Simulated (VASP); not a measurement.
# VASP 6.6.1, r²SCAN single-point calculation, LaP (strained zincblende)

INCAR

```
LASPH = .TRUE.
LREAL = .FALSE.
NBANDS = 15
NSW = 0
ISMEAR = 0
ALGO = Normal
LWAVE = .FALSE.
IBRION = -1
NELM = 120
ENCUT = 520
SIGMA = 0.01
EDIFF = 1E-7
LCHARG = .FALSE.
ISIF = 2
PREC = Accurate
METAGGA = R2SCAN
```

KPOINTS

```
KPOINTS created by Atomic Simulation Environment
0
Gamma
6 6 6
0 0 0
```

KPOINTS_OPT

```
special points
8
Reciprocal
0.0000000000 0.0000000000 0.0000000000 1
-0.5000000000 -0.5000000000 0.0000000000 1
-0.3750000000 -0.3750000000 0.2500000000 1
-0.3750000000 0.0000000000 0.3750000000 1
0.0000000000 0.0000000000 0.5000000000 1
-0.5000000000 -0.2500000000 0.2500000000 1
0.2708330000 -0.5000000000 -0.2291670000 1
0.3906250000 0.4010420000 -0.2083330000 1
```

POSCAR

```
La P
 1.0000000000000000
     0.0000000000000000    3.3164089844000002    3.4013090544000000
     3.3164089844000002    0.0000000000000000    3.4013090544000000
     3.3164089844000002    3.3164089844000002    0.0000000000000000
 La  P
   1   1
Cartesian
  0.0000000000000000  0.0000000000000000  0.0000000000000000
  1.6582044921999999  1.6582044921999999  1.7006545271999998
```

VASP ran with the recommended PBE PAW datasets (16 valence electrons in the cell).

Command

```
mpirun -np 1 vasp_std
```

From OUTCAR

```
k-points           NKPTS =     30   k-points in BZ     NKDIM =     30   number of bands    NBANDS=     15

   NELECT =      16.0000    total number of electrons

   dimension x,y,z NGX =    36 NGY =   36 NGZ =   36
   dimension x,y,z NGXF=    72 NGYF=   72 NGZF=   72

  energy-cutoff  :      520.00
  volume of cell :       74.82
      direct lattice vectors                 reciprocal lattice vectors
     0.000000000  3.316408984  3.401309054    -0.150765482  0.150765482  0.147002225
     3.316408984  0.000000000  3.401309054     0.150765482 -0.150765482  0.147002225
     3.316408984  3.316408984  0.000000000     0.150765482  0.150765482 -0.147002225

 k-points in reciprocal lattice and weights: KPOINTS created by Atomic Simulation Env
   0.00000000  0.00000000  0.00000000       0.005
   0.16666667  0.00000000  0.00000000       0.037
   0.33333333  0.00000000  0.00000000       0.037
   0.50000000 -0.00000000  0.00000000       0.019
   0.16666667  0.16666667  0.00000000       0.009
   0.33333333  0.16666667  0.00000000       0.037
   0.50000000  0.16666667  0.00000000       0.037
  -0.33333333  0.16666667  0.00000000       0.037
   ...

 E-fermi :   3.4975

 k-point     1 :       0.0000    0.0000    0.0000
  band No.  band energies     occupation
      1     -29.5497      2.00000
      2     -12.7627      2.00000
      3     -12.7627      2.00000
      4     -12.7593      2.00000
      5      -5.2744      2.00000
      6       2.1868      2.00000
      7       2.2204      2.00000
      8       2.2204      2.00000
      9       5.5506      0.00000
     10       6.6801      0.00000
     11       6.7032      0.00000
     12       6.7032      0.00000
     13       6.7130      0.00000
     14       6.8983      0.00000
     15       6.8991      0.00000

 k-point     2 :       0.1667    0.0000    0.0000
  band No.  band energies     occupation
      1     -29.5462      2.00000
      2     -12.8375      2.00000
      3     -12.7707      2.00000
      4     -12.7700      2.00000
      5      -5.1277      2.00000
      6       2.0769      2.00000
      7       2.3074      2.00000
      8       2.3362      2.00000
      9       5.9604      0.00000
     10       6.4256      0.00000
     11       6.5213      0.00000
     12       6.6738      0.00000
     13       6.8064      0.00000
     14       6.8232      0.00000
     15       6.8991      0.00000

 k-point     3 :       0.3333    0.0000    0.0000
  band No.  band energies     occupation
      1     -29.5391      2.00000
      2     -12.9820      2.00000
      3     -12.7893      2.00000
      4     -12.7865      2.00000
      5      -4.8581      2.00000
      6       2.1303      2.00000
      7       2.4962      2.00000
      8       2.5495      2.00000
      9       6.2612      0.00000
     10       6.4069      0.00000
     11       6.4490      0.00000
     12       6.6292      0.00000
     13       6.8243      0.00000
     14       6.8261      0.00000
     15       6.9024      0.00000

 k-point     4 :       0.5000   -0.0000    0.0000
  band No.  band energies     occupation
      1     -29.5356      2.00000
      2     -13.0510      2.00000
      3     -12.7988      2.00000
      4     -12.7944      2.00000
      5      -4.7368      2.00000
      6       2.3290      2.00000
      7       2.5702      2.00000
      8       2.6416      2.00000
      9       6.2459      0.00000
     10       6.5121      0.00000
     11       6.5253      0.00000
     12       6.5328      0.00000
     13       6.8327      0.00000
     14       6.8336      0.00000
     15       6.9039      0.00000

 k-point     5 :       0.1667    0.1667    0.0000
  band No.  band energies     occupation
      1     -29.5452      2.00000
      2     -12.8403      2.00000
      3     -12.7831      2.00000
      4     -12.7831      2.00000
      5      -5.0766      2.00000
      6       1.9031      2.00000
      7       2.4542      2.00000
      8       2.4542      2.00000
      9       5.8974      0.00000
     10       6.1100      0.00000
     11       6.7191      0.00000
     12       6.7378      0.00000
     13       6.7378      0.00000
     14       6.8696      0.00000
     15       6.9078      0.00000

 k-point     6 :       0.3333    0.1667    0.0000
  band No.  band energies     occupation
      1     -29.5395      2.00000
      2     -12.9477      2.00000
      3     -12.8065      2.00000
      4     -12.8011      2.00000
      5      -4.8454      2.00000
      6       1.8797      2.00000
      7       2.6376      2.00000
      8       2.7020      2.00000
      9       5.7264      0.00000
     10       6.3637      0.00000
     11       6.6200      0.00000
     12       6.7160      0.00000
     13       6.7830      0.00000
     14       6.8573      0.00000
     15       6.9164      0.00000

 k-point     7 :       0.5000    0.1667    0.0000
  band No.  band energies     occupation
      1     -29.5346      2.00000
      2     -13.0306      2.00000
      3     -12.8359      2.00000
      4     -12.8067      2.00000
      5      -4.6784      2.00000
      6       2.2066      2.00000
      7       2.6489      2.00000
      8       2.8164      2.00000
      9       5.8636      0.00000
     10       6.4127      0.00000
     11       6.5589      0.00000
     12       6.6420      0.00000
     13       6.8044      0.00000
     14       6.8457      0.00000
     15       6.9235      0.00000

 k-point     8 :      -0.3333    0.1667    0.0000
  band No.  band energies     occupation
      1     -29.5356      2.00000
      2     -13.0124      2.00000
      3     -12.8400      2.00000
      4     -12.7945      2.00000
      5      -4.7222      2.00000
      6       2.2689      2.00000
      7       2.5159      2.00000
      8       2.7055      2.00000
      9       6.1031      0.00000
     10       6.3116      0.00000
     11       6.5527      0.00000
     12       6.6466      0.00000
     13       6.8150      0.00000
     14       6.8321      0.00000
     15       6.9257      0.00000

 k-point     9 :      -0.1667    0.1667    0.0000
  band No.  band energies     occupation
      1     -29.5414      2.00000
      2     -12.9181      2.00000
      3     -12.8064      2.00000
      4     -12.7764      2.00000
      5      -4.9410      2.00000
      6       2.0012      2.00000
      7       2.4690      2.00000
      8       2.4961      2.00000
      9       6.2215      0.00000
     10       6.2237      0.00000
     11       6.4860      0.00000
     12       6.7320      0.00000
     13       6.7664      0.00000
     14       6.8478      0.00000
     15       6.9111      0.00000

 k-point    10 :       0.3333    0.3333    0.0000
  band No.  band energies     occupation
      1     -29.5363      2.00000
      2     -12.9922      2.00000
      3     -12.8235      2.00000
      4     -12.8235      2.00000
      5      -4.7051      2.00000
      6       1.6230      2.00000
      7       3.0318      2.00000
      8       3.0318      2.00000
      9       5.2361      0.00000
     10       6.4646      0.00000
     11       6.6536      0.00000
     12       6.7580      0.00000
     13       6.7580      0.00000
     14       6.8990      0.00000
     15       6.9342      0.00000

 k-point    11 :       0.5000    0.3333    0.0000
  band No.  band energies     occupation
      1     -29.5327      2.00000
      2     -13.0350      2.00000
      3     -12.8600      2.00000
      4     -12.8313      2.00000
      5      -4.5769      2.00000
      6       1.7726      2.00000
      7       3.1437      2.00000
      8       3.2017      2.00000
      9       5.2673      0.00000
     10       6.3825      0.00000
     11       6.6077      0.00000
     12       6.7196      0.00000
     13       6.7528      0.00000
     14       6.8775      0.00000
     15       6.9458      0.00000

 k-point    12 :      -0.3333    0.3333    0.0000
  band No.  band energies     occupation
      1     -29.5324      2.00000
      2     -13.0199      2.00000
      3     -12.8948      2.00000
      4     -12.8169      2.00000
      5      -4.5816      2.00000
      6       2.1769      2.00000
      7       2.8010      2.00000
      8       3.0272      2.00000
      9       5.3535      0.00000
     10       6.4365      0.00000
     11       6.5285      0.00000
     12       6.6978      0.00000
     13       6.7908      0.00000
     14       6.8476      0.00000
     15       6.9542      0.00000

 k-point    13 :       0.5000    0.5000    0.0000
  band No.  band energies     occupation
      1     -29.5318      2.00000
      2     -13.0637      2.00000
      3     -12.8435      2.00000
      4     -12.8435      2.00000
      5      -4.5339      2.00000
      6       1.5703      2.00000
      7       3.4174      2.00000
      8       3.4174      2.00000
      9       5.2087      0.00000
     10       6.3669      0.00000
     11       6.6381      0.00000
     12       6.7144      0.00000
     13       6.7144      0.00000
     14       6.8994      0.00000
     15       6.9485      0.00000

 ...

  Total       -0.5709437     -0.5709437     -0.6695291      0.0000000      0.0000000      0.0000000
  in kB      -12.2262026    -12.2262026    -14.3373134      0.0000000      0.0000000      0.0000000
  external PRESSURE =     -12.9299062 kB  Pullay stress =       0.0000000 kB

 POSITION                                       TOTAL-FORCE (eV/Angst)
 -----------------------------------------------------------------------------------
      0.00000      0.00000      0.00000         0.000000      0.000000     -0.000000
      1.65820      1.65820      1.70065        -0.000000     -0.000000      0.000000
 -----------------------------------------------------------------------------------
    total drift:                                0.000000      0.000000      0.000000

  FREE ENERGIE OF THE ION-ELECTRON SYSTEM (eV)
  ---------------------------------------------------
  free  energy   TOTEN  =       -41.3822048370 eV

  energy  without entropy=      -41.3822048370  energy(sigma->0) =      -41.38220484
```

* gap between bands v and c: 1.71 eV
* least direct gap: 1.71 eV
* pressure: -1.3 GPa

Band v is the last that the valence electrons fill when counted band by band, and c is the next.

The run took about 2.8 min on one core of a shared host (Intel Xeon Platinum 8488C) and held 0.23 GiB at most.
